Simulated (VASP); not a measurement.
Here is the system:

```
Tl
1.0
    1.67524    -2.90160     0.00000
    1.67524     2.90160     0.00000
    0.00000     0.00000     5.43984
Tl
2
Direct
  0.33333   0.66667   0.25000
  0.66667   0.33333   0.75000
```

Method: LDA (Ceperley-Alder, Perdew-Zunger), VASP's LDA PAW potentials (set 64) (plane waves; VASP). Settings: 520 eV cut-off, 12×12×7 Γ-centred mesh, first-order Methfessel-Paxton smearing of 0.10 eV, potentials Tl_d.

The ions and cell shape at fixed volume are relaxed. Predict the relaxed structure.

```
Tl
1.0
    1.70077    -2.94582     0.00000
    1.70077     2.94582     0.00000
    0.00000     0.00000     5.27774
Tl
2
Direct
  0.33333   0.66667   0.25000
  0.66667   0.33333   0.75000
```
Space group P6_3/mmc (194), at a tolerance of 0.03 Å.

How much energy does the relaxation gain?

The energy (σ→0) changes by -4.9 meV/atom, in 3 ionic steps.

The compound is Tl in the hcp structure. This cell is one point of a volume scan, at 0.97 of the reference volume. Symmetry was kept, so distortions that lower it aren't found.
